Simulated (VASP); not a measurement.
Method: PBEsol GGA, VASP's PBE PAW potentials (set 64) (plane waves; VASP 6.6.1).

Input for VASP

**INCAR**
```
# general
SYSTEM   =  PbS(100) slab
PREC     =  Normal
ENCUT    =  400   # plane-wave cut-off (eV)
LREAL    =  .False.
LASPH    =  .True.   # aspherical one-centre terms

# electronic loop
EDIFF    =  1E-5   # SCF stop (eV)
NELM     =  100
NELMIN   =  4
ALGO     =  Normal   # blocked Davidson
LMAXMIX  =  4   # l cut-off of mixed one-centre charges

# smearing
ISMEAR   =  0   # Gaussian
SIGMA    =  0.05   # width (eV)

# functional
GGA      =  PS   # PBEsol

# ions
IBRION   =  2
NSW      =  50
ISIF     =  2
EDIFFG   =  -0.03

# output
LWAVE    =  .True.
LCHARG   =  .False.

# other
LDIPOL   =  .True.
IDIPOL   =  3
DIPOL    =  0.5 0.5 0.5
```

POSCAR:
```
PbS(100) slab
1
    4.1714126820     0.0000000000     0.0000000000
    0.0000000000     4.1714126820    -0.0000000000
   -0.0000000000    -0.0000000000    26.6956809565
Pb S
4 4
Direct
  0.0000000000   0.5000000000   0.3342630000
  0.5000000000   0.0000000000   0.4447540000
  0.0000000000   0.5000000000   0.5552460000
  0.5000000000   0.0000000000   0.6657370000
  0.0000000000   0.5000000000   0.4447540000
  0.5000000000   0.0000000000   0.3342630000
  0.0000000000   0.5000000000   0.6657370000
  0.5000000000   0.0000000000   0.5552460000
```

KPOINTS:
```
K-points
0
Gamma
 5 5 1
0 0 0
```

POTCAR, in this order: Pb_d S (PBE.64 set). Program: vasp_std.

Output

File OSZICAR:
```
...
DAV:   1    -0.371638849319E+02   -0.53283E-02   -0.11741E+01   616   0.134E+01    0.708E-01
DAV:   2    -0.372124129703E+02   -0.48528E-01   -0.51999E-01   880   0.506E+00    0.237E-01
DAV:   3    -0.372112781239E+02    0.11348E-02   -0.49080E-03   792   0.570E-01    0.143E-01
DAV:   4    -0.372109476673E+02    0.33046E-03   -0.13325E-03   808   0.245E-01    0.621E-02
DAV:   5    -0.372109246148E+02    0.23053E-04   -0.28529E-04   752   0.132E-01    0.330E-02
DAV:   6    -0.372109418048E+02   -0.17190E-04   -0.51238E-05   656   0.593E-02    0.192E-02
DAV:   7    -0.372109378137E+02    0.39911E-05   -0.27861E-05   512   0.461E-02
   2 F= -.37210938E+02 E0= -.37210938E+02  d E =-.523742E-01
       N       E                     dE             d eps       ncg     rms          rms(c)
DAV:   1    -0.368231009397E+02    0.38784E+00   -0.10711E+02   624   0.435E+01    0.254E+00
DAV:   2    -0.373251389304E+02   -0.50204E+00   -0.52192E+00   872   0.132E+01    0.745E-01
DAV:   3    -0.373197043300E+02    0.54346E-02   -0.49026E-02   712   0.150E+00    0.485E-01
DAV:   4    -0.373176788086E+02    0.20255E-02   -0.10805E-02   864   0.609E-01    0.215E-01
DAV:   5    -0.373176116572E+02    0.67151E-04   -0.17834E-03   696   0.268E-01    0.106E-01
DAV:   6    -0.373177227933E+02   -0.11114E-03   -0.36235E-04   808   0.133E-01    0.498E-02
DAV:   7    -0.373177244125E+02   -0.16192E-05   -0.17349E-04   688   0.764E-02    0.203E-02
DAV:   8    -0.373177320844E+02   -0.76719E-05   -0.16587E-05   528   0.195E-02
   3 F= -.37317732E+02 E0= -.37317732E+02  d E =-.159169E+00
       N       E                     dE             d eps       ncg     rms          rms(c)
DAV:   1    -0.359882914097E+02    0.13294E+01   -0.46750E+02   752   0.107E+02    0.891E+00
DAV:   2    -0.371390320938E+02   -0.11507E+01   -0.12205E+01   736   0.209E+01    0.183E+00
DAV:   3    -0.371218170408E+02    0.17215E-01   -0.33897E-01   792   0.405E+00    0.179E+00
DAV:   4    -0.371167291815E+02    0.50879E-02   -0.46662E-02   752   0.123E+00    0.100E+00
DAV:   5    -0.371157294955E+02    0.99969E-03   -0.39564E-03   872   0.313E-01    0.512E-01
DAV:   6    -0.371155276820E+02    0.20181E-03   -0.32216E-03   816   0.367E-01    0.895E-02
DAV:   7    -0.371157380831E+02   -0.21040E-03   -0.95194E-04   728   0.169E-01    0.854E-02
DAV:   8    -0.371157892962E+02   -0.51213E-04   -0.44303E-05   592   0.452E-02    0.629E-02
DAV:   9    -0.371158361744E+02   -0.46878E-04   -0.48034E-05   528   0.373E-02    0.178E-02
DAV:  10    -0.371158727050E+02   -0.36531E-04   -0.23024E-05   528   0.228E-02    0.138E-02
DAV:  11    -0.371158855836E+02   -0.12879E-04   -0.27551E-06   408   0.122E-02    0.117E-02
DAV:  12    -0.371159104755E+02   -0.24892E-04   -0.59458E-06   440   0.139E-02    0.436E-03
DAV:  13    -0.371159241064E+02   -0.13631E-04   -0.24401E-06   400   0.103E-02    0.334E-03
DAV:  14    -0.371159294945E+02   -0.53881E-05   -0.12867E-06   392   0.532E-03
   4 F= -.37115929E+02 E0= -.37115929E+02  d E =0.426341E-01
       N       E                     dE             d eps       ncg     rms          rms(c)
DAV:   1    -0.365322572366E+02    0.58367E+00   -0.32907E+02   768   0.872E+01    0.614E+00
DAV:   2    -0.373478209398E+02   -0.81556E+00   -0.88407E+00   720   0.169E+01    0.239E+00
DAV:   3    -0.373378398016E+02    0.99811E-02   -0.22532E-01   808   0.344E+00    0.211E+00
DAV:   4    -0.373316383420E+02    0.62015E-02   -0.38190E-02   744   0.104E+00    0.130E+00
DAV:   5    -0.373306686588E+02    0.96968E-03   -0.53121E-03   840   0.370E-01    0.602E-01
DAV:   6    -0.373308732444E+02   -0.20459E-03   -0.32920E-03   784   0.411E-01    0.106E-01
DAV:   7    -0.373307732020E+02    0.10004E-03   -0.10814E-03   720   0.193E-01    0.120E-01
DAV:   8    -0.373307820728E+02   -0.88708E-05   -0.71930E-05   608   0.483E-02
   5 F= -.37330782E+02 E0= -.37330782E+02  d E =-.172219E+00
       N       E                     dE             d eps       ncg     rms          rms(c)
DAV:   1    -0.373160830110E+02    0.14690E-01   -0.48499E+00   616   0.861E+00    0.446E-01
DAV:   2    -0.373337022772E+02   -0.17619E-01   -0.18817E-01   880   0.317E+00    0.154E-01
DAV:   3    -0.373331823856E+02    0.51989E-03   -0.22108E-03   744   0.380E-01    0.106E-01
DAV:   4    -0.373330338672E+02    0.14852E-03   -0.61583E-04   872   0.146E-01    0.495E-02
DAV:   5    -0.373330166740E+02    0.17193E-04   -0.14824E-04   744   0.977E-02    0.171E-02
DAV:   6    -0.373330303489E+02   -0.13675E-04   -0.28176E-05   520   0.424E-02    0.126E-02
DAV:   7    -0.373330321586E+02   -0.18097E-05   -0.10675E-05   392   0.385E-02
   6 F= -.37333032E+02 E0= -.37333032E+02  d E =-.174469E+00
       N       E                     dE             d eps       ncg     rms          rms(c)
DAV:   1    -0.373326424511E+02    0.38790E-03   -0.16337E-01   616   0.157E+00    0.778E-02
DAV:   2    -0.373331071312E+02   -0.46468E-03   -0.49677E-03   848   0.438E-01    0.228E-02
DAV:   3    -0.373331018692E+02    0.52619E-05   -0.95414E-05   600   0.599E-02    0.171E-02
DAV:   4    -0.373331012620E+02    0.60718E-06   -0.19906E-05   488   0.289E-02
   7 F= -.37333101E+02 E0= -.37333101E+02  d E =-.174538E+00
       N       E                     dE             d eps       ncg     rms          rms(c)
DAV:   1    -0.373318524401E+02    0.12494E-02   -0.19455E+00   616   0.546E+00    0.316E-01
DAV:   2    -0.373372839309E+02   -0.54315E-02   -0.64990E-02   864   0.202E+00    0.124E-01
DAV:   3    -0.373374239407E+02   -0.14001E-03   -0.41107E-03   704   0.480E-01    0.103E-01
DAV:   4    -0.373373754824E+02    0.48458E-04   -0.33640E-04   760   0.135E-01    0.571E-02
DAV:   5    -0.373373353881E+02    0.40094E-04   -0.91029E-05   632   0.787E-02    0.364E-02
DAV:   6    -0.373373306738E+02    0.47144E-05   -0.86709E-05   744   0.671E-02
   8 F= -.37337331E+02 E0= -.37337331E+02  d E =-.422941E-02
       N       E                     dE             d eps       ncg     rms          rms(c)
DAV:   1    -0.373366247928E+02    0.71060E-03   -0.43499E-01   616   0.256E+00    0.150E-01
DAV:   2    -0.373377788677E+02   -0.11541E-02   -0.13835E-02   832   0.740E-01    0.626E-02
DAV:   3    -0.373377964783E+02   -0.17611E-04   -0.77147E-04   672   0.168E-01    0.457E-02
DAV:   4    -0.373377894690E+02    0.70093E-05   -0.82298E-05   744   0.598E-02
   9 F= -.37337789E+02 E0= -.37337789E+02  d E =-.468821E-02
       N       E                     dE             d eps       ncg     rms          rms(c)
DAV:   1    -0.373367196785E+02    0.10768E-02   -0.11390E+00   624   0.423E+00    0.218E-01
DAV:   2    -0.373401476494E+02   -0.34280E-02   -0.37587E-02   864   0.123E+00    0.948E-02
DAV:   3    -0.373401025915E+02    0.45058E-04   -0.76498E-04   776   0.147E-01    0.873E-02
DAV:   4    -0.373400849846E+02    0.17607E-04   -0.71330E-05   632   0.380E-02    0.574E-02
DAV:   5    -0.373400626017E+02    0.22383E-04   -0.77498E-05   536   0.440E-02    0.191E-02
DAV:   6    -0.373400654069E+02   -0.28052E-05   -0.24354E-05   536   0.273E-02
  10 F= -.37340065E+02 E0= -.37340065E+02  d E =-.227594E-02
       N       E                     dE             d eps       ncg     rms          rms(c)
DAV:   1    -0.373120778134E+02    0.27985E-01   -0.82792E+00   632   0.115E+01    0.661E-01
DAV:   2    -0.373439413257E+02   -0.31864E-01   -0.35455E-01   896   0.435E+00    0.302E-01
DAV:   3    -0.373431320270E+02    0.80930E-03   -0.43947E-03   720   0.466E-01    0.249E-01
DAV:   4    -0.373429112921E+02    0.22073E-03   -0.74171E-04   896   0.153E-01    0.164E-01
DAV:   5    -0.373427630105E+02    0.14828E-03   -0.27907E-04   736   0.125E-01    0.841E-02
DAV:   6    -0.373427406074E+02    0.22403E-04   -0.20435E-04   792   0.882E-02    0.219E-02
DAV:   7    -0.373427446045E+02   -0.39972E-05   -0.19509E-05   496   0.226E-02
  11 F= -.37342745E+02 E0= -.37342745E+02  d E =-.495514E-02
```

File OUTCAR:
```
------------------------ aborting loop because EDIFF is reached ----------------------------------------
  FORCE on cell =-STRESS in cart. coord.  units (eV):
  Direction    XX          YY          ZZ          XY          YZ          ZX
  --------------------------------------------------------------------------------------
  Total       -0.2036522     -0.2036522      0.1543127      0.0000000      0.0000000      0.0000000
  in kB       -0.7024126     -0.7024126      0.5322368      0.0000000      0.0000000      0.0000000
  external PRESSURE =      -0.2908628 kB  Pullay stress =       0.0000000 kB
  volume of cell :      464.52
      direct lattice vectors                 reciprocal lattice vectors
     4.171412682  0.000000000  0.000000000     0.239726941  0.000000000  0.000000000
     0.000000000  4.171412682  0.000000000     0.000000000  0.239726941  0.000000000
     0.000000000  0.000000000 26.695680956     0.000000000  0.000000000  0.037459243
 POSITION                                       TOTAL-FORCE (eV/Angst)
 -----------------------------------------------------------------------------------
      0.00000      2.08571      8.99027        -0.000000     -0.000000     -0.002554
      2.08571      0.00000     11.78105        -0.000000      0.000000      0.013321
      0.00000      2.08571     14.91463         0.000000      0.000000     -0.013321
      2.08571      4.17141     17.70541         0.000000      0.000000      0.002554
      0.00000      2.08571     11.72051         0.000000      0.000000     -0.012725
      2.08571      0.00000      9.03939         0.000000      0.000000     -0.021597
      0.00000      2.08571     17.65629        -0.000000     -0.000000      0.021597
      2.08571      0.00000     14.97517        -0.000000      0.000000      0.012725
 -----------------------------------------------------------------------------------
    total drift:                               -0.000000      0.000000      0.000000
  FREE ENERGIE OF THE ION-ELECTRON SYSTEM (eV)
  ---------------------------------------------------
  free  energy   TOTEN  =       -37.3427446045 eV

  energy  without entropy=      -37.3427446045  energy(sigma->0) =      -37.34274460

 reached required accuracy - stopping structural energy minimisation
```
(Selected blocks of OUTCAR.)

File CONTCAR:
```
PbS(100) slab
   1.00000000000000
     4.1714126819999997    0.0000000000000000    0.0000000000000000
     0.0000000000000000    4.1714126819999997    0.0000000000000000
     0.0000000000000000    0.0000000000000000   26.6956809564999986
  Pb              S
     4     4
Direct
     0.0000000000000000    0.5000000000000000    0.3367687898843080
     0.5000000000000000    0.0000000000000000    0.4413090925991918
     0.0000000000000000    0.5000000000000000    0.5586909074008084
     0.5000000000000000    1.0000000000000000    0.6632312101156920
     0.0000000000000000    0.5000000000000000    0.4390413621659863
     0.5000000000000000    0.0000000000000000    0.3386087068928628
     0.0000000000000000    0.5000000000000000    0.6613912931071371
     0.5000000000000000    0.0000000000000000    0.5609586378340136
```

OUTCAR:
```
 val. band max:       -0.1336522763   @ k =   0.4000   0.0000   0.0000

 cond. band min:       1.1488023792   @ k =   0.4000   0.0000   0.0000


 Fermi energy:         0.1191540164

 k-point     1 :       0.0000    0.0000    0.0000
  band No.  band energies     occupation
      1     -16.6005      2.00000
      2     -16.5831      2.00000
      3     -16.4611      2.00000
      4     -16.4607      2.00000
      5     -16.4416      2.00000
      6     -16.4416      2.00000
      7     -16.4404      2.00000
      8     -16.4404      2.00000
      9     -16.4326      2.00000
     10     -16.4192      2.00000
     11     -16.4187      2.00000
     12     -16.4158      2.00000
     13     -16.4072      2.00000
     14     -16.4011      2.00000
     15     -16.3743      2.00000
     16     -16.3664      2.00000
     17     -16.3501      2.00000
     18     -16.3501      2.00000
     19     -16.3287      2.00000
     20     -16.3287      2.00000
     21     -13.3509      2.00000
     22     -13.1111      2.00000
     23     -11.9520      2.00000
     24     -11.6564      2.00000
     25      -7.2903      2.00000
     26      -7.1198      2.00000
     27      -6.2264      2.00000
     28      -5.7940      2.00000
     29      -4.3120      2.00000
     30      -3.1325      2.00000
     31      -3.1325      2.00000
     32      -2.8890      2.00000
     33      -2.8890      2.00000
     34      -2.8775      2.00000
     35      -2.0755      2.00000
     36      -2.0755      2.00000
     37      -1.8996      2.00000
     38      -1.8996      2.00000
     39      -1.2599      2.00000
     40      -0.6534      2.00000
     41       1.7144      0.00000
     42       2.8877      0.00000
     43       4.1155      0.00000
     44       4.1538      0.00000
     45       4.3662      0.00000
     46       4.5183      0.00000
     47       4.6504      0.00000
     48       4.8963      0.00000

 k-point     2 :       0.2000    0.0000    0.0000
  band No.  band energies     occupation
...
```

Unless said otherwise, spin-orbit coupling is left out, though it shifts the bands of the heavy elements here.

The cell is a thin slab with vacuum, built from PbS (rock salt): (100) face. The band edges printed are only the extremes on the 5×5×1 mesh. It misses the zone-boundary point (0.5, 0, 0), onto which the L point of bulk PbS, the place of its band edges, projects, so the slab's true gap at this level is likely smaller.
